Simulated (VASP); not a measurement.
All values below come from vdW-DF-cx, VASP's PBE PAW potentials (set 64) (plane waves; VASP).

VASP ran on this input.

POSCAR:
```
MnSb
1
    1.9998612494    -3.4638613666     0.0000000000
    1.9998612494     3.4638613666     0.0000000000
    0.0000000000     0.0000000000     5.4676896982
Mn Sb
2 2
Direct
  1.0000000000   1.0000000000   0.5000000000
  1.0000000000   1.0000000000   0.0000000000
  0.3333330000   0.6666670000   0.2500000000
  0.6666670000   0.3333330000   0.7500000000
```

### INCAR
```
! general
SYSTEM   = MnSb
PREC     = Accurate
ENCUT    = 520   ! plane-wave cut-off (eV)
LREAL    = .FALSE.
LASPH    = .TRUE.

! electronic loop
EDIFF    = 1E-7   ! SCF stop (eV)
NELM     = 100   ! most electronic steps
ALGO     = Normal   ! blocked Davidson
LMAXMIX  = 4

! smearing
ISMEAR   = 1   ! Methfessel-Paxton
SIGMA    = 0.1

! functional
GGA      = CX
LUSE_VDW = .TRUE.
AGGAC    = 0.0

! spin
ISPIN    = 2   ! spin-polarised
MAGMOM   = 2.9 2.9 -0.1 -0.1

! ions
IBRION   = 2   ! conjugate gradients
NSW      = 30   ! most ionic steps
ISIF     = 4
EDIFFG   = -0.01

! output
LWAVE    = .FALSE.
LCHARG   = .FALSE.
LORBIT   = 10
```

KPOINTS:
```
Regular mesh
0
Gamma
9 9 6
```

POTCAR, in this order: Mn_pv Sb (PBE.64 set). Program: vasp_std.

Output

**OUTCAR**
```
 ion  position               nearest neighbor table
   1  0.000  0.000  0.500-   3 2.68   4 2.68   4 2.68   3 2.68   4 2.68   3 2.68   2 2.73   2 2.73
  LATTYP: Found a hexagonal cell.
 ALAT       =     3.9997225634
 C/A-ratio  =     1.3670172397
 Subroutine PRICEL returns:
 Original cell was already a primitive cell.
 Subroutine GETGRP returns: Found 24 space group operations
The static configuration has the point symmetry D_3d.
 The point group associated with its full space group is D_6h.
The dynamic configuration has the point symmetry D_3d.
The overall configuration has the point symmetry D_3d.
 Subroutine INISYM returns: Found 24 space group operations
 Subroutine IBZKPT returns following result:
 Found     48 irreducible k-points:

 Following reciprocal coordinates:
            Coordinates               Weight
  0.000000  0.000000  0.000000      1.000000
  0.111111  0.000000  0.000000      6.000000
  0.222222 -0.000000  0.000000      6.000000
  0.333333 -0.000000  0.000000      6.000000
  0.444444 -0.000000  0.000000      6.000000
  0.111111  0.111111  0.000000      6.000000
  0.222222  0.111111  0.000000     12.000000
  0.333333  0.111111  0.000000     12.000000
  0.444444  0.111111  0.000000      6.000000
  0.222222  0.222222  0.000000      6.000000
  0.333333  0.222222  0.000000     12.000000
  0.333333  0.333333  0.000000      2.000000
  0.000000  0.000000  0.166667      2.000000
  0.111111  0.000000  0.166667     12.000000
  0.222222 -0.000000  0.166667     12.000000
  0.333333 -0.000000  0.166667     12.000000
  0.444444 -0.000000  0.166667     12.000000
  0.111111  0.111111  0.166667     12.000000
  0.222222  0.111111  0.166667     24.000000
  0.333333  0.111111  0.166667     24.000000
  0.444444  0.111111  0.166667     12.000000
  0.222222  0.222222  0.166667     12.000000
  0.333333  0.222222  0.166667     24.000000
  0.333333  0.333333  0.166667      4.000000
  0.000000  0.000000  0.333333      2.000000
  0.111111  0.000000  0.333333     12.000000
  0.222222 -0.000000  0.333333     12.000000
  0.333333 -0.000000  0.333333     12.000000
  0.444444 -0.000000  0.333333     12.000000
  0.111111  0.111111  0.333333     12.000000
  0.222222  0.111111  0.333333     24.000000
  0.333333  0.111111  0.333333     24.000000
  0.444444  0.111111  0.333333     12.000000
  0.222222  0.222222  0.333333     12.000000
  0.333333  0.222222  0.333333     24.000000
  0.333333  0.333333  0.333333      4.000000
  0.000000  0.000000  0.500000      1.000000
  0.111111  0.000000  0.500000      6.000000
  0.222222 -0.000000  0.500000      6.000000
  0.333333 -0.000000  0.500000      6.000000
   k-points           NKPTS =     48   k-points in BZ     NKDIM =     48   number of bands    NBANDS=     25
   number of dos      NEDOS =    301   number of ions     NIONS =      4
   total plane-waves  NPLWV =  37800
   dimension x,y,z NGX =    30 NGY =   30 NGZ =   42
   dimension x,y,z NGXF=    60 NGYF=   60 NGZF=   84
   ions per type =               2   2
   PREC   = accura    normal or accurate (medium, high low for compatibility)
   ISTART =      0    job   : 0-new  1-cont  2-samecut
   ICHARG =      2    charge: 1-file 2-atom 10-const
   ISPIN  =      2    spin polarized calculation?
   LNONCOLLINEAR =      F non collinear calculations
   LSORBIT =      F    spin-orbit coupling
   INIWAV =      1    electr: 0-lowe 1-rand  2-diag
   ENCUT  =  520.0 eV  38.22 Ry    6.18 a.u.   7.44  7.44 10.17*2*pi/ulx,y,z
   NELM   =    100;   NELMIN=  2; NELMDL= -5     # of ELM steps
   EDIFF  = 0.1E-06   stopping-criterion for ELM
   LREAL  =      F    real-space projection
...
```

OSZICAR:
```
       N       E                     dE             d eps       ncg     rms          rms(c)
DAV:   1     0.331465065317E+03    0.33147E+03   -0.19007E+04  5288   0.146E+03
DAV:   2    -0.905500428039E+00   -0.33237E+03   -0.32212E+03  4950   0.404E+02
DAV:   3    -0.183074083354E+02   -0.17402E+02   -0.16801E+02  5881   0.100E+02
DAV:   4    -0.187049925834E+02   -0.39758E+00   -0.39589E+00  5289   0.145E+01
DAV:   5    -0.187128747244E+02   -0.78821E-02   -0.78806E-02  5654   0.242E+00    0.155E+01
DAV:   6    -0.199988515419E+02   -0.12860E+01   -0.33725E+01  5148   0.581E+01    0.187E+01
DAV:   7    -0.168078187198E+02    0.31910E+01   -0.13983E+01  5010   0.404E+01    0.579E+00
DAV:   8    -0.168548388968E+02   -0.47020E-01   -0.72299E-01  4961   0.462E+00    0.249E+00
DAV:   9    -0.168338865989E+02    0.20952E-01   -0.16407E-01  5144   0.366E+00    0.898E-01
DAV:  10    -0.168359854806E+02   -0.20989E-02   -0.10972E-02  5206   0.847E-01    0.583E-01
DAV:  11    -0.168361169735E+02   -0.13149E-03   -0.10167E-03  5280   0.247E-01    0.303E-01
DAV:  12    -0.168360426225E+02    0.74351E-04   -0.47091E-04  5289   0.166E-01    0.127E-01
DAV:  13    -0.168360508245E+02   -0.82020E-05   -0.76162E-05  5499   0.644E-02    0.583E-02
DAV:  14    -0.168360571253E+02   -0.63007E-05   -0.24685E-05  5397   0.337E-02    0.278E-02
DAV:  15    -0.168360558004E+02    0.13249E-05   -0.33707E-06  5288   0.164E-02    0.141E-02
DAV:  16    -0.168360548953E+02    0.90506E-06   -0.89223E-07  5253   0.653E-03    0.495E-03
DAV:  17    -0.168360553067E+02   -0.41137E-06   -0.33738E-07  3292   0.533E-03    0.177E-03
DAV:  18    -0.168360553989E+02   -0.92225E-07   -0.50317E-08  2435   0.194E-03
   1 F= -.16836055E+02 E0= -.16835266E+02  d E =-.168361E+02  mag=     5.7094
       N       E                     dE             d eps       ncg     rms          rms(c)
DAV:   1    -0.168366879835E+02   -0.63268E-03   -0.15270E-02  4911   0.957E-01    0.177E-01
DAV:   2    -0.168362979523E+02    0.39003E-03   -0.95468E-04  5488   0.294E-01    0.100E-01
DAV:   3    -0.168362372332E+02    0.60719E-04   -0.55978E-04  5177   0.261E-01    0.840E-02
DAV:   4    -0.168361747354E+02    0.62498E-04   -0.17630E-04  5278   0.126E-01    0.216E-02
DAV:   5    -0.168361749734E+02   -0.23801E-06   -0.83958E-06  4925   0.205E-02    0.941E-03
DAV:   6    -0.168361741216E+02    0.85176E-06   -0.11435E-06  5440   0.958E-03    0.386E-03
DAV:   7    -0.168361740025E+02    0.11914E-06   -0.15934E-07  3128   0.345E-03    0.190E-03
DAV:   8    -0.168361740129E+02   -0.10356E-07   -0.31829E-08  2411   0.175E-03
   2 F= -.16836174E+02 E0= -.16835396E+02  d E =-.118614E-03  mag=     5.7116
       N       E                     dE             d eps       ncg     rms          rms(c)
DAV:   1    -0.168366714176E+02   -0.49742E-03   -0.13006E-02  4911   0.883E-01    0.163E-01
DAV:   2    -0.168363402615E+02    0.33116E-03   -0.80434E-04  5495   0.270E-01    0.920E-02
DAV:   3    -0.168362885923E+02    0.51669E-04   -0.47152E-04  5176   0.239E-01    0.773E-02
DAV:   4    -0.168362357064E+02    0.52886E-04   -0.14944E-04  5262   0.116E-01    0.199E-02
DAV:   5    -0.168362359439E+02   -0.23751E-06   -0.71233E-06  4926   0.189E-02    0.863E-03
DAV:   6    -0.168362352100E+02    0.73394E-06   -0.96594E-07  5414   0.879E-03    0.356E-03
DAV:   7    -0.168362351012E+02    0.10883E-06   -0.13287E-07  2848   0.320E-03    0.174E-03
DAV:   8    -0.168362351081E+02   -0.69122E-08   -0.30329E-08  2410   0.168E-03
   3 F= -.16836235E+02 E0= -.16835471E+02  d E =-.179709E-03  mag=     5.7136
```

### OUTCAR
```
------------------------ aborting loop because EDIFF is reached ----------------------------------------
  FORCE on cell =-STRESS in cart. coord.  units (eV):
  Direction    XX          YY          ZZ          XY          YZ          ZX
  --------------------------------------------------------------------------------------
  Total        0.1371255      0.1371255      0.1716287     -0.0000000      0.0000000      0.0000000
  in kB        2.9002451      2.9002452      3.6299979     -0.0000000      0.0000000      0.0000000
  external PRESSURE =       3.1434960 kB  Pullay stress =       0.0000000 kB
  volume of cell :       75.75
      direct lattice vectors                 reciprocal lattice vectors
     1.997794897 -3.460282339 -0.000000000     0.250275942 -0.144496879 -0.000000000
     1.997794897  3.460282339  0.000000000     0.250275942  0.144496879  0.000000000
     0.000000000 -0.000000000  5.479006192     0.000000000 -0.000000000  0.182514851
 POSITION                                       TOTAL-FORCE (eV/Angst)
 -----------------------------------------------------------------------------------
      0.00000     -0.00000      2.73950         0.000000     -0.000000     -0.000000
      0.00000      0.00000      0.00000         0.000000     -0.000000     -0.000000
      1.99779      1.15343      1.36975        -0.000000      0.000000      0.000000
      1.99779     -1.15343      4.10925        -0.000000     -0.000000     -0.000000
 -----------------------------------------------------------------------------------
    total drift:                                0.000000      0.000000      0.000000
  FREE ENERGIE OF THE ION-ELECTRON SYSTEM (eV)
  ---------------------------------------------------
  free  energy   TOTEN  =       -16.8362351081 eV

  energy  without entropy=      -16.8339422695  energy(sigma->0) =      -16.83547083

 total charge

# of ion       s       p       d       tot
------------------------------------------
    1        0.298   6.260   5.145  11.703
    2        0.298   6.260   5.145  11.703
    3        1.124   1.317   0.061   2.502
    4        1.124   1.317   0.061   2.502
--------------------------------------------------
tot          2.844  15.154  10.412  28.409

 magnetization (x)

# of ion       s       p       d       tot
------------------------------------------
    1        0.026   0.027   2.828   2.882
    2        0.026   0.027   2.828   2.882
    3       -0.005  -0.110   0.006  -0.109
    4       -0.005  -0.110   0.006  -0.109
--------------------------------------------------
tot          0.043  -0.167   5.669   5.546

 reached required accuracy - stopping structural energy minimisation
```
(Selected blocks of OUTCAR.)

**CONTCAR**
```
MnSb
   1.00000000000000
     1.9977948968057109   -3.4602823391805257   -0.0000000000000000
     1.9977948968057109    3.4602823391805257    0.0000000000000000
     0.0000000000000000   -0.0000000000000000    5.4790061924234124
  Mn              Sb
     2     2
Direct
     0.0000000000000000    0.0000000000000000    0.5000000000000000
     0.0000000000000000    0.0000000000000000    0.0000000000000000
     0.3333330000000032    0.6666669999999968    0.2500000000000000
     0.6666669999999968    0.3333330000000032    0.7500000000000000
```

The compound is MnSb in the NiAs type structure. This run relaxes it. Symmetry was kept, so distortions that lower it aren't found.
